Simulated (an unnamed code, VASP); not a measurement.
## Hf2BPNF2 (Hf2NF2 MXene under honeycomb BP, AC): VASP beside the unnamed code

Aim: how closely do two programs agree when they are given the same cell, functional and k mesh? The structure shown is the start of the unnamed-code relaxation below; VASP solves that cell, so the two are compared at the walk's first step.

Method: plane waves, with VASP 6.6.1 beside it; PBE with D4, in the unnamed code.

## 1. Set-up

The cell holds 7 atoms: 2 F, 2 Hf, 1 N, 1 P and 1 B. Cell: a = 3.214 Å, b = 3.214 Å, c = 46.234 Å, α = 90.0°, β = 90.0°, γ = 120.0°. Vacuum lies along c.

## 2. The unnamed code: relaxation, PBE with D4

The unnamed code runs on its default PAW (the set named soft_2) files.

The two programs are compared at the cell with which this relaxation starts, whose forces are those of its first step.

The input, input.yaml:

```yaml
crystal:
  lattice:
    - [3.21375, 0.0, 0.0]
    - [-1.606875, 2.7831891414, 0.0]
    - [0.0, 0.0, 46.2340795577]
  atoms:
    - { symbol: F, position: [0.3333333333, 0.6666666667, 0.4174409912] }
    - { symbol: Hf, position: [0.6666666667, 0.3333333333, 0.4406381655], spin: 1.0 }
    - { symbol: "N", position: [0.0, 0.0, 0.4680971263] }
    - { symbol: Hf, position: [0.3333333333, 0.6666666667, 0.4955560871], spin: 1.0 }
    - { symbol: F, position: [0.6666666667, 0.3333333333, 0.5187532614] }
    - { symbol: P, position: [0.3333333333, 0.6666666667, 0.5825590088] }
    - { symbol: B, position: [0.0, 0.0, 0.5825590088] }
  periodic: [true, true, false]
magnetization:
  spin_polarized: true
kpoints:
  mp_grid: { grid: [12, 12, 1] }
hamiltonian:
  xc: pbe
  dispersion: d4
scf:
  occupations: { method: fermi_dirac, width: 0.05 }
  convergence: { dr2_threshold: 1.0e-09 }
relax:
  f_tol: 0.004
  max_steps: 90
  cell: {}
output:
  write_potential: true
  write_density: true
  volumetric_format: npy
```

Command:

```
dft run input.yaml --threads 4 --pin off --max-ram 6144MiB --backend cpu --events-out ev --progress --plain --runs-dir out
```

Numbers of over 12 decimals in the logs are rounded to 6 here.

Log:

```text
Warning: relax.cell: scf.convergence.dr2_threshold = 1e-9 eV is looser than the 2.25108787197e-10 eV advised for a relaxation that steers and ends on the stress (1e-10 eV for each atom of the cell: 7, times the square of relax.cell.stress_2d_tol = 0.05 N/m over 17.6 Å (the atoms' height at the walk's start and 5 Å past either face), 2.835e-2 GPa, over a crystal's default 0.05). What an SCF threshold leaves in a stress goes as its square root, and in the free energy as the threshold itself, and one threshold admits the most on a small cell: [figures from the program's tests cut] Set scf.convergence.dr2_threshold to 2.25108787197e-10 eV or tighter. [rest of the remark cut]
Engine: dft, aarch64-unknown-linux-gnu
Pseudopotentials: kind: paw
Pseudopotential: F, paw, valence charge 7, recommended cutoff 420 eV (normal), F.paw
Pseudopotential: Hf, paw, valence charge 26, recommended cutoff 420 eV (normal), Hf.paw
Pseudopotential: N, paw, valence charge 5, recommended cutoff 420 eV (normal), N.paw
Pseudopotential: P, paw, valence charge 5, recommended cutoff 420 eV (normal), P.paw
Pseudopotential: B, paw, valence charge 3, recommended cutoff 420 eV (normal), B.paw
Functional definition: PBE
  parameter kappa = 0.804
  parameter beta = 0.066725
  exchange = pbe_x(kappa = kappa, mu = beta*pi^2/3)
  correlation = pbe_c(beta = beta)
Crystal: 7 atoms, lattice volume = 413.540 Å³
Basis set: ecut = 420 eV, 8207 PW (Γ), exchange–correlation on 48×48×640 points (8 copies of the dense FFT grid, shifted against one another)
Bands: 49, of which v1, the nominal top of the filled ones, is band 40 counted from 1 (39 counted from 0)
Symmetry: 6 space group operations
Space group: P3m1 (ITA 156), of the structure as read, at distance tolerance 7.5e-5 Å
Magnetic group: BNS 156.49 (UNI 1279), of the structure as read, at distance tolerance 7.5e-5 Å
k-points: 19 of 144 (time reversal used)
Non-local potential: F, projectors of the file, l = 0: 2, l = 1: 2, l = 2: 1
Non-local potential: Hf, projectors of the file, l = 0: 3, l = 1: 2, l = 2: 2, l = 3: 3
Non-local potential: N, projectors of the file, l = 0: 2, l = 1: 2, l = 2: 1
Non-local potential: P, projectors of the file, l = 0: 2, l = 1: 2, l = 2: 2
Non-local potential: B, projectors of the file, l = 0: 2, l = 1: 2, l = 2: 1
PAW form: soft (Blöchl's): semilocal exchange-correlation on the pseudo side does not see the compensation charge
PAW one-centre angular grid: F, 110 points (default); XC on 64 Gauss nodes
PAW one-centre angular grid: Hf, 590 points (default); XC on 64 Gauss nodes
PAW one-centre angular grid: N, 110 points (default); XC on 64 Gauss nodes
PAW one-centre angular grid: P, 110 points (default); XC on 64 Gauss nodes
PAW one-centre angular grid: B, 110 points (default); XC on 64 Gauss nodes
Initial density: superposition of atomic densities (neutral atoms: chi_scale 0, normalization atom)
Starting moments: Σ|m| = 2 μB on 2 of 7 sites
Initial wavefunctions: pseudopotential atomic-orbital guess
Functional: x = pbe(κ = 0.804, μ = 0.219515), c = pbe(β = 0.066725)
SCF iter   1: F=—  HF=-34365.906112 eV  |F-HF|=—  |Δ(HF+E_count)|=         —  Δρ=2.77e-2 (↑2.77e-2 ↓2.69e-2)  dr2=2.03e1  dr2_m=1.29e-1  M=0.622 μB ∫|m|=0.699 μB  β_m=0.30  ethr=3.10e-3  ⟨swp⟩=16.2  Hψ=12920  notcnv=0  defer=4
Mixer restart at iter 1: flushing history
preconditioner: auto → LDOS  [metal: Δε(μ)=0.095 eV  Ē_g=14.327 eV  σ=0.050 eV  W_gap=0.44  n_scr=30 (ndim 8)  ℏωp=14.5 eV  f_vac=0.757  D(μ)=1.63/eV (n_scr^D=12)]
spin=Collinear: LDOS preconditioning applied to the charge; magnetization (m = ρ↑ − ρ↓) channel mixes plain (no charge-response kernel on spin).
SCF iter   2: F=—  HF=-34362.261926 eV  |F-HF|=—  |Δ(HF+E_count)|=    3.64e0  Δρ=1.46e-2 (↑1.46e-2 ↓1.37e-2)  dr2=5.96e0  dr2_m=7.99e-2  M=0.470 μB ∫|m|=0.562 μB  β_m=0.46  ethr=3.10e-3  ⟨swp⟩=4.3  Hψ=4465  notcnv=0  defer=90
SCF iter   3: F=—  HF=-34361.075233 eV  |F-HF|=—  |Δ(HF+E_count)|=    1.19e0  Δρ=4.16e-3 (↑4.16e-3 ↓3.74e-3)  dr2=8.39e-1  dr2_m=1.87e-2  M=0.253 μB ∫|m|=0.327 μB  β_m=0.56  ethr=3.10e-3  ⟨swp⟩=6.3  Hψ=4759  notcnv=0  defer=104
SCF iter   4: F=—  HF=-34361.108045 eV  |F-HF|=—  |Δ(HF+E_count)|=   3.28e-2  Δρ=2.37e-3 (↑2.37e-3 ↓2.09e-3)  dr2=1.21e-1  dr2_m=7.62e-3  M=0.173 μB ∫|m|=0.236 μB  β_m=0.76  ethr=1.06e-3  ⟨swp⟩=4.1  Hψ=3279  notcnv=0  defer=98
[...]
the starting moments were not kept: the SCF closed with an absolute magnetisation of 1.3e-6 μB, where they sum to 2 μB in size (2 sites). That is at most 0.1 of that sum. Measured as dr2_m measures the in/out step, that magnetisation stands 1.5e-13 eV from none, at or under the dr2_threshold of 1.0e-9 eV: it is no larger than a step whose dr2_m would equal this threshold.
SCF 11 converged in 4 iterations: F = -34362.055848 eV  dr2 = 3.79e-10
relax step  11: F+E_penalty+E_count = -34362.05584848 eV  Δ(F+E_penalty+E_count) = -1.258e-4 eV  max|allowed force component| = 1.073e-3 eV/Å  Δτ_max = 0.0000 Å  P = +0.007 N/m  Ω = 417.095 Å³  fix = [c, alpha, beta]  reactions: c +0.000 N/m  stress off target by 6.57e-3 N/m on what of the cell is left free  SCF on the basis re-selected at this cell (its energy is not comparable with the rows above)  (4 SCF iters)
basis re-selected at this cell: Δ(F+E_penalty+E_count) = -1.258e-4 eV, ΔP = +0.001 N/m vs the last step (what re-selecting the basis moved, of the pressure what is left beyond the Pulay correction that the steps carried, after the strain that the cell walked since its last selection, with what the two solves' SCF thresholds leave and, on support functions, any second-order correction that the steps lacked; it is no m [...]
WARN: The output density's exchange-correlation potential varies sharply where the density is thin. Do not read a vacuum level from v_tot or v_xc, or from such a field of the output density. On a cell that repeats whose density bears no net charge and no dipole along the vacuum's axis use v_es (v_loc + v_h of the components); under efield.dipole_correction with no amplitude use v_es + v_field, which holds any externa [...]
SCF converged after 4 iterations
Magnetization: -0.0000 μB (39.5000 up, 39.5000 down)
Absolute magnetization: 0.0000 μB (∫|ρ↑−ρ↓|, with the PAW one-centre terms)
Spin contamination: 0.0000 ħ² per cell (⟨S²⟩ above its minimum at these occupations)
Per-site moments (μB) at R_I (Å): [(-1.5735287602294934e-8, 0.950065), (-2.261779521472748e-7, 0.904988), (1.3745287728260347e-7, 0.904543), (-1.1582461596690574e-7, 0.904543), (-3.365634047830616e-8, 0.941396), (6.397304098732277e-9, 0.768660), (-6.875061105315634e-9, 0.768660)]
Free energy (F): -34362.055848 eV
Harris-Foulkes:  -34362.055848 eV  (|F-HF|=1.46e-10)
Internal energy: -34362.039582 eV  (E = F + TS)
E sigma→0 (E₀):  -34362.047715 eV
Entropy (-TS):   -0.016266 eV (-2.324 meV/atom)
Fermi energy:    -3.623193 eV
--- Per-component energies (eV) ---
  E_band       = -1627.669454
  E_kinetic    = 1516.025608
  E_local      = -581609.372919  (includes V_loc(G=0)·N_el)
  E_nonlocal   = -2250.637727
  E_hartree    = 289470.559824
  E_xc         = -914.442644
  E_vxc        = -914.111797  (∫ρ·V_xc dr)
  E_paw        = -15029.813679  (= ΣΔE_a)
  E_vpaw       = 2689.308333  (= ΣTr[D̂ρ^β])
  E_aug_tail   = 0.004227  (compensation charges beyond the density's cutoff)
  E_ewald      = 274456.792616
  E_disp       = -1.154888  (pairwise vdW)
  E_smearing   = -0.016266  (= −TS)
  E_closure    = -0.000000  (closes the sum)
  Σ components = -34362.055848   (vs F -34362.055848, Δ=0.00e0)
--- Forces (eV/Å), atoms counted from 1 ---
  atom   1  F      0.00000000    -0.00000000    -0.00012889
  atom   2  Hf    -0.00000000     0.00000000     0.00040667
  atom   3  N      0.00000000    -0.00000000    -0.00107462
  atom   4  Hf     0.00000000    -0.00000000    -0.00011343
  atom   5  F     -0.00000000     0.00000000     0.00076009
  atom   6  P     -0.00000000     0.00000000     0.00036104
  atom   7  B     -0.00000000     0.00000000    -0.00021932
  max |Σ_I F_I| component: 8.45e-6 eV/Å
--- 2D stress c σ (N/m, compression-positive) ---
        0.006565      -0.000000      -0.000000
       -0.000000       0.006565      -0.000000
       -0.000000      -0.000000       0.000000
  P = ½ c Tr σ = 0.0066 N/m
--- Band table (eV; the first three rows and the last of 38) ---
  k-point 0 ↑: bands = [... 36 lower, -6.3885, -6.3885, -4.1504, -4.1504, -3.5682, -3.3532, -2.6397, -1.3214, ... 5 higher]
  k-point 1 ↑: bands = [... 36 lower, -6.9258, -6.5899, -4.4944, -3.9884, -3.4392, -3.2094, -2.2895, -1.8106, ... 5 higher]
  k-point 2 ↑: bands = [... 36 lower, -8.1840, -7.0557, -5.1352, -3.5232, -3.4120, -2.6292, -2.0699, -1.5290, ... 5 higher]
  k-point 18 ↓: bands = [... 36 lower, -9.7563, -4.8130, -3.8619, -3.8272, -3.6828, -3.6318, -1.3300, -0.4657, ... 5 higher]
  the weakly bound empty levels are not read free of the cell's end (no_gap_told)
--- Relaxed structure (9 steps of the walk, 9 accepted, 2 SCFs on fresh bases) ---
  F+E_penalty+E_count = -34362.05584848 eV   max|allowed force component| = 1.073e-3 eV/Å   (the final SCF, on the basis selected at the relaxed cell)
  cell:  # Å, volume = 417.0950 Å³
    - [3.227536, 0, 0]
    - [-1.613768, 2.795128, 0]
    - [0, 0, 46.2340795577]
  atoms:
    - { symbol: F, position: [0.333333, 0.666667, 0.412573] }
    - { symbol: Hf, position: [0.666667, 0.333333, 0.441851] }
    - { symbol: N, position: [7.180133162210039e-17, 1.4727448284591074e-17, 0.466897] }
    - { symbol: Hf, position: [0.333333, 0.666667, 0.491899] }
    - { symbol: F, position: [0.666667, 0.333333, 0.520396] }
    - { symbol: P, position: [0.333333, 0.666667, 0.585982] }
    - { symbol: B, position: [8.03714960130659e-17, 1.472744828459084e-17, 0.586006] }
```

The job ended after 4.6 min (4 threads of Arm Neoverse V2, shared host; peak memory 1.1 GiB).

(Continued in part 2 of 2.)

[Lines on the potential files, build, host, timing and source positions are cut from VASP's logs without a mark.]

[Logs are printed without paths, hosts, clocks, repeated set-up lines and the standing remarks that a program may print on its own settings, such as how far it seeks lower states.]

[Hosts, paths, dates, database ids (printed as entryN), source tags and the programs' standing remarks are cut or masked in the printed files.]

[VASP runs that did not converge can be left out without a line of their own.]
